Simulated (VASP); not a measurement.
# Sr: surface energy and work function by face, part 2 of 6

Aim: compare the low-index faces of Sr at one level of theory.

VASP 6.6.1; PBE; plane waves and PAW (Sr_sv).

So far. Step 3 (The bulk reference, job self-consistent run, k-mesh …): The run ends at a pressure of -0.02 GPa.

## (4) Relaxing the slab, 7 atoms, face Sr(111)

System of this step: Sr(111). The cell holds 7 atoms: 7 Sr. Its edges and angles: a = 4.259 Å, b = 4.259 Å, c = 35.864 Å, α = 90.0°, β = 90.0°, γ = 60.0°. It derives from Sr. 7 layers of fcc Sr, cut at this functional's lattice. Vacuum lies along c.

All atoms relax at the fixed cell.

Input file INCAR:

```
SYSTEM = Sr
PREC = Normal
ENCUT = 320
EDIFF = 1E-05
NELM = 120
ISMEAR = 1
SIGMA = 0.15
LREAL = .FALSE.
ALGO = Fast
GGA = PE
NBANDS = 43
LORBIT = 11
LWAVE = .FALSE.
LCHARG = .FALSE.
KPAR = 4
LASPH = .TRUE.
IBRION = 2
NSW = 40
ISIF = 2
EDIFFG = -0.03
POTIM = 0.4
MAXMIX = 40
```

Input file POSCAR:

```
Sr
1.0
    4.2588830466      0.0000000000      0.0000000000
    2.1294415233      3.6883009101      0.0000000000
    0.0000000000      0.0000000000     35.8641806765
Sr
7
Direct
    0.0000000000      0.0000000000      0.2091223000
    0.3333333300      0.3333333300      0.3060815300
    0.6666666700      0.6666666700      0.4030407700
    0.0000000000      0.0000000000      0.5000000000
    0.3333333300      0.3333333300      0.5969592300
    0.6666666700      0.6666666700      0.6939184700
    0.0000000000      0.0000000000      0.7908777000
```

Input file KPOINTS:

```
Automatic mesh
0
Gamma
9 9 1
0 0 0
```

PAW data sets: Sr_sv (PBE family, release 64).

On the command line:

```bash
$ mpirun -np 4 vasp_std
```

Output:

```text
[banner, memory and clock lines left out]
running    4 mpi-ranks, on    1 nodes
 distrk:  each k-point on    1 cores,    4 groups
 distr:  one band on    1 cores,    1 groups

 POSCAR found type information on POSCAR Sr
 POSCAR found :  1 types and       7 ions
 LDA part: xc-table for (Slater+PW92), standard interpolation
 POSCAR, INCAR and KPOINTS ok, starting setup
 FFT: planning ... GRIDC
 FFT: planning ... GRID_SOFT
 FFT: planning ... GRID
 WAVECAR not read
 entering main loop
       N       E                     dE             d eps       ncg     rms          rms(c)
DAV:   1     0.347012965608E+03    0.34701E+03   -0.27254E+04  1392   0.916E+02
DAV:   2     0.309020596252E+02   -0.31611E+03   -0.31152E+03  1156   0.256E+02
DAV:   3    -0.626169130268E+01   -0.37164E+02   -0.36681E+02  1506   0.516E+01
DAV:   4    -0.111237338012E+02   -0.48620E+01   -0.48367E+01  1728   0.199E+01
DAV:   5    -0.114240602215E+02   -0.30033E+00   -0.29976E+00  1576   0.405E+00    0.316E+01
RMM:   6    -0.138138287955E+02   -0.23898E+01   -0.66095E+00  1252   0.378E+00    0.254E+01
RMM:   7    -0.243230517218E+02   -0.10509E+02   -0.11239E+01  1221   0.490E+00    0.384E+01
RMM:   8    -0.107521631109E+02    0.13571E+02   -0.19757E+00  1163   0.382E+00    0.565E+00
RMM:   9    -0.107990293142E+02   -0.46866E-01   -0.34549E-01  1360   0.144E+00    0.534E+00
RMM:  10    -0.108564751675E+02   -0.57446E-01   -0.13750E-01  1400   0.662E-01    0.581E+00
RMM:  11    -0.107652904054E+02    0.91185E-01   -0.86571E-02  1310   0.638E-01    0.195E+00
RMM:  12    -0.107635781551E+02    0.17123E-02   -0.12776E-01  1394   0.492E-01    0.299E+00
RMM:  13    -0.107903465876E+02   -0.26768E-01   -0.83611E-02  1531   0.315E-01    0.410E+00
RMM:  14    -0.107985709440E+02   -0.82244E-02   -0.73751E-02  1615   0.225E-01    0.394E+00
RMM:  15    -0.107800297440E+02    0.18541E-01   -0.34095E-02  1417   0.201E-01    0.272E+00
RMM:  16    -0.107580319632E+02    0.21998E-01   -0.24967E-02  1340   0.288E-01    0.839E-01
RMM:  17    -0.107598142085E+02   -0.17822E-02   -0.12853E-02  1244   0.151E-01    0.483E-01
RMM:  18    -0.107603862084E+02   -0.57200E-03   -0.90952E-03  1206   0.880E-02    0.375E-01
RMM:  19    -0.107603327269E+02    0.53482E-04   -0.72013E-03  1269   0.107E-01    0.273E-01
RMM:  20    -0.107606868256E+02   -0.35410E-03   -0.59300E-03  1191   0.729E-02    0.269E-01
RMM:  21    -0.107609746282E+02   -0.28780E-03   -0.42630E-03  1013   0.501E-02    0.684E-02
RMM:  22    -0.107612985679E+02   -0.32394E-03   -0.32891E-03   839   0.349E-02    0.577E-02
RMM:  23    -0.107615662972E+02   -0.26773E-03   -0.25730E-03   843   0.319E-02    0.316E-02
RMM:  24    -0.107617992891E+02   -0.23299E-03   -0.21692E-03   762   0.254E-02    0.276E-02
RMM:  25    -0.107619806781E+02   -0.18139E-03   -0.17678E-03   700   0.221E-02    0.212E-02
RMM:  26    -0.107621546097E+02   -0.17393E-03   -0.15286E-03   658   0.202E-02    0.195E-02
RMM:  27    -0.107622933432E+02   -0.13873E-03   -0.12690E-03   787   0.207E-02    0.315E-02
RMM:  28    -0.107624117409E+02   -0.11840E-03   -0.11060E-03   570   0.174E-02    0.154E-02
RMM:  29    -0.107625133161E+02   -0.10158E-03   -0.92477E-04   531   0.158E-02    0.299E-03
RMM:  30    -0.107625967122E+02   -0.83396E-04   -0.81833E-04   476   0.142E-02    0.602E-03
[...]
RMM:  36    -0.107629019484E+02   -0.36032E-04   -0.36674E-04   338   0.989E-03    0.217E-02
RMM:  37    -0.107629322460E+02   -0.30298E-04   -0.30951E-04   339   0.948E-03    0.236E-02
RMM:  38    -0.107629602218E+02   -0.27976E-04   -0.28574E-04   325   0.906E-03    0.254E-02
RMM:  39    -0.107629838533E+02   -0.23631E-04   -0.24139E-04   319   0.871E-03    0.271E-02
RMM:  40    -0.107630058183E+02   -0.21965E-04   -0.22298E-04   321   0.842E-03    0.292E-02
RMM:  41    -0.107630244005E+02   -0.18582E-04   -0.18964E-04   307   0.810E-03    0.308E-02
RMM:  42    -0.107630416670E+02   -0.17266E-04   -0.17706E-04   310   0.785E-03    0.320E-02
RMM:  43    -0.107630563158E+02   -0.14649E-04   -0.15011E-04   301   0.761E-03    0.333E-02
RMM:  44    -0.107630700742E+02   -0.13758E-04   -0.14097E-04   300   0.734E-03    0.345E-02
RMM:  45    -0.107630815174E+02   -0.11443E-04   -0.11825E-04   294   0.713E-03    0.354E-02
RMM:  46    -0.107630924351E+02   -0.10918E-04   -0.11088E-04   295   0.700E-03    0.367E-02
RMM:  47    -0.107631017255E+02   -0.92904E-05   -0.94982E-05   286   0.681E-03
   1 F= -.10763102E+02 E0= -.10760160E+02  d E =-.107631E+02
 curvature:   0.00 expect dE= 0.000E+00 dE for cont linesearch  0.000E+00
 trial: gam= 0.00000 g(F)=  0.549E-03 g(S)=  0.000E+00 ort = 0.000E+00 (trialstep = 0.100E+01)
 search vector abs. value=  0.549E-03
 bond charge predicted
       N       E                     dE             d eps       ncg     rms          rms(c)
DAV:   1    -0.107637076967E+02   -0.61526E-03   -0.55068E-02  1255   0.956E-01    0.109E-01
RMM:   2    -0.107637619891E+02   -0.54292E-04   -0.13852E-03  1170   0.152E-01    0.658E-02
RMM:   3    -0.107638166957E+02   -0.54707E-04   -0.17376E-04  1297   0.489E-02    0.816E-02
RMM:   4    -0.107638979982E+02   -0.81303E-04   -0.11024E-04  1131   0.276E-02    0.133E-01
RMM:   5    -0.107638751460E+02    0.22852E-04   -0.45449E-05   887   0.182E-02    0.124E-01
RMM:   6    -0.107638863582E+02   -0.11212E-04   -0.30251E-05   747   0.122E-02    0.123E-01
RMM:   7    -0.107639056888E+02   -0.19331E-04   -0.22029E-05   669   0.102E-02    0.127E-01
RMM:   8    -0.107638942091E+02    0.11480E-04   -0.13615E-05   562   0.756E-03    0.121E-01
RMM:   9    -0.107638850132E+02    0.91959E-05   -0.69583E-06   534   0.632E-03
   2 F= -.10763885E+02 E0= -.10760683E+02  d E =-.783288E-03
[...]
3 F= -.10765800E+02 E0= -.10762554E+02  d E =-.269804E-02
 curvature:  -2.81 expect dE=-0.687E-03 dE for cont linesearch -0.667E-03
 ZBRENT: increasing intervall
 opt :  10.0000  next Energy=   -10.767138 (dE=-0.404E-02)
 bond charge predicted
       N       E                     dE             d eps       ncg     rms          rms(c)
DAV:   1    -0.107644371515E+02    0.13589E-02   -0.19338E+00  1089   0.571E+00    0.524E-01
RMM:   2    -0.107691101845E+02   -0.46730E-02   -0.37324E-02  1126   0.841E-01    0.641E-01
RMM:   3    -0.107691034618E+02    0.67227E-05   -0.44694E-03  1572   0.275E-01    0.577E-01
RMM:   4    -0.107694573223E+02   -0.35386E-03   -0.18468E-03  1505   0.133E-01    0.596E-01
RMM:   5    -0.107695313026E+02   -0.73980E-04   -0.88167E-04  1436   0.844E-02    0.596E-01
RMM:   6    -0.107695875121E+02   -0.56210E-04   -0.51424E-04  1303   0.580E-02    0.600E-01
RMM:   7    -0.107694914869E+02    0.96025E-04   -0.27160E-04  1252   0.439E-02    0.580E-01
RMM:   8    -0.107692090928E+02    0.28239E-03   -0.17332E-04  1091   0.336E-02    0.535E-01
RMM:   9    -0.107689467303E+02    0.26236E-03   -0.10843E-04  1014   0.264E-02    0.501E-01
RMM:  10    -0.107689355750E+02    0.11155E-04   -0.63255E-05   843   0.187E-02    0.498E-01
RMM:  11    -0.107689095832E+02    0.25992E-04   -0.37550E-05   766   0.151E-02    0.498E-01
RMM:  12    -0.107678891875E+02    0.10204E-02   -0.38498E-04  1076   0.430E-02    0.327E-01
RMM:  13    -0.107674607553E+02    0.42843E-03   -0.33671E-04   996   0.260E-02    0.238E-01
RMM:  14    -0.107672088040E+02    0.25195E-03   -0.32894E-04   959   0.230E-02    0.152E-01
RMM:  15    -0.107671568601E+02    0.51944E-04   -0.16632E-04   763   0.147E-02    0.123E-01
WARNING in EDDRMM: call to ZHEGV failed, returncode =   6  3     39
RMM:  16    -0.107671568096E+02    0.50431E-07   -0.97898E-05   616   0.986E-03
   4 F= -.10767157E+02 E0= -.10764316E+02  d E =-.405508E-02
 curvature:  -5.63 expect dE=-0.493E-03 dE for cont linesearch -0.385E-03
 trial: gam=-0.19361 g(F)=  0.874E-04 g(S)=  0.000E+00 ort = 0.194E-03 (trialstep = 0.280E+01)
 search vector abs. value=  0.330E-04
 reached required accuracy - stopping structural energy minimisation
```

The job ended after 93 s (4 MPI ranks of Intel Xeon 6975P-C (Granite Rapids), shared host; peak memory 1.3 GiB; 6.1 min of CPU time).

OUTCAR, selected parts (step 4):

```text
  LATTYP: Found a hexagonal cell.
 ALAT       =     4.2588830466
 C/A-ratio  =     8.4210297123

 Subroutine GETGRP returns: Found 12 space group operations
 (whereof 12 operations were pure point group operations)

The static configuration has the point symmetry D_3d.

 Found     12 irreducible k-points:

   k-points           NKPTS =     12   k-points in BZ     NKDIM =     12   number of bands    NBANDS=     43

   dimension x,y,z NGX =    20 NGY =   20 NGZ =  160
   dimension x,y,z NGXF=    40 NGYF=   40 NGZF=  320

   ENCUT  =  320.0 eV  23.52 Ry    4.85 a.u.   6.21  6.21 52.31*2*pi/ulx,y,z

   NELECT =      70.0000    total number of electrons

 E-fermi :   0.3559

 k-point     1 :       0.0000    0.0000    0.0000
  band No.  band energies     occupation
    ...
     32      -2.4018      2.00000
     33      -1.9198      2.00000
     34      -1.4234      2.00000
     35      -0.9915      2.00000
     36       0.3975      0.54954
     37       0.5305     -0.06970
     38       0.7966     -0.00026
     39       1.1038     -0.00000
     40       1.4828     -0.00000
     41       1.8866     -0.00000
    ...

 k-point     2 :       0.1111    0.0000    0.0000
  band No.  band energies     occupation
    ...
     32      -2.2351      2.00000
     33      -1.7558      2.00000
     34      -1.2580      2.00000
     35      -0.8161      2.00000
     36       0.3996      0.52917
     37       0.5697     -0.06161
     38       0.8396     -0.00005
     39       1.1287     -0.00000
     40       1.4737     -0.00000
     41       1.8309     -0.00000
    ...

  Total        0.2714453      0.2714453     -0.6945219      0.0000000      0.0000000     -0.0000000
  in kB        0.7719868      0.7719868     -1.9752112      0.0000000      0.0000000     -0.0000000
  external PRESSURE =      -0.1437459 kB  Pullay stress =       0.0000000 kB

  energy-cutoff  :      320.00
  volume of cell :      563.36
      direct lattice vectors                 reciprocal lattice vectors
     4.258883047  0.000000000  0.000000000     0.234803348 -0.135563776  0.000000000
     2.129441523  3.688300910  0.000000000     0.000000000  0.271127553  0.000000000
     0.000000000  0.000000000 35.864180676     0.000000000  0.000000000  0.027882974

 POSITION                                       TOTAL-FORCE (eV/Angst)
 -----------------------------------------------------------------------------------
      4.25888      0.00000      7.52443        -0.000000      0.000000      0.025642
      2.12944      1.22943     10.95627        -0.000000      0.000000     -0.012687
      4.25888      2.45887     14.45052         0.000000     -0.000000     -0.017725
      4.25888      0.00000     17.93209        -0.000000      0.000000      0.000000
      2.12944      1.22943     21.41366        -0.000000      0.000000      0.017725
      4.25888      2.45887     24.90791         0.000000      0.000000      0.012687
      4.25888      0.00000     28.33975        -0.000000      0.000000     -0.025642
 -----------------------------------------------------------------------------------
    total drift:                                0.000000     -0.000000      0.000000

  FREE ENERGIE OF THE ION-ELECTRON SYSTEM (eV)
  ---------------------------------------------------
  free  energy   TOTEN  =       -10.7671568096 eV

  energy  without entropy=      -10.7586336915  energy(sigma->0) =      -10.76431577

 total charge
# of ion       s       p       d       tot
------------------------------------------
    1        2.072   5.695   0.121   7.888
    2        2.065   5.705   0.134   7.904
    3        2.064   5.706   0.132   7.902
    4        2.064   5.706   0.132   7.902
    5        2.064   5.706   0.132   7.902
    6        2.065   5.705   0.134   7.904
    7        2.072   5.695   0.121   7.888
--------------------------------------------------
tot         14.467  39.918   0.906  55.290

[... 1 part as in an earlier step ...]

[... 7 further parts left out ...]
```

CONTCAR:

```
Sr
   1.00000000000000
     4.2588830466000003    0.0000000000000000    0.0000000000000000
     2.1294415233000001    3.6883009101000002    0.0000000000000000
     0.0000000000000000    0.0000000000000000   35.8641806764999984
  Sr
     7
Direct
     1.0000000000000000    0.0000000000000000    0.2098034852606269
     0.3333333300000021    0.3333333300000021    0.3054934251956158
     0.6666666699999979    0.6666666699999979    0.4029235006337816
     1.0000000000000000    0.0000000000000000    0.5000000000000000
     0.3333333300000021    0.3333333300000021    0.5970764993662184
     0.6666666699999979    0.6666666699999979    0.6945065748043842
     1.0000000000000000    0.0000000000000000    0.7901965147393730
```

The run keeps the 12 symmetry operations of its start, so it cannot find a distortion of lower symmetry.

The steps of the relaxation:

```
step  energy less that of the first step (eV)  largest force (eV/Å)
   1                                   0.0000                0.0633
   2                                  -0.0008                0.0561
   3                                  -0.0027                0.0396
   4                                  -0.0041                0.0256
```

The atoms that moved most (Å):

```
atom     dx     dy      dz  length
 Sr1  0.000  0.000   0.024   0.024
 Sr7  0.000  0.000  -0.024   0.024
 Sr6  0.000  0.000   0.021   0.021
 Sr2  0.000  0.000  -0.021   0.021
```

Final coordinates:

```xyz
7
Lattice="4.2589 0.0000 0.0000 2.1294 3.6883 0.0000 0.0000 0.0000 35.8642" Properties=species:S:1:pos:R:3
Sr    0.0000    0.0000    7.5244
Sr    2.1294    1.2294   10.9563
Sr    4.2589    2.4589   14.4505
Sr    0.0000    0.0000   17.9321
Sr    2.1294    1.2294   21.4137
Sr    4.2589    2.4589   24.9079
Sr    0.0000    0.0000   28.3398
```

Numbers from this step:

- electronic cycles: 88
- electrons: 70
- free energy (TOTEN): -10.77 eV
- energy at zero smearing: -10.76 eV
- Fermi energy: 0.3559 eV

The run ended after 4 ionic steps, 0.004 eV below its first step, once the forces on the free atoms met EDIFFG = -0.03.

[end of part 2 of 6]

[Lines on the potential files, build, host, timing and source positions are cut from VASP's logs without a mark.]

[Logs are printed without paths, hosts, clocks, repeated set-up lines and the standing remarks that a program may print on its own settings, such as how far it seeks lower states.]

[Hosts, paths, dates, database ids (printed as entryN), source tags and the programs' standing remarks are cut or masked in the printed files.]

[Runs that stopped without an error message from VASP are left out.]

[In band tables of VASP the shares of atoms and orbitals are scaled to a sum of 1 inside the atoms' spheres.]
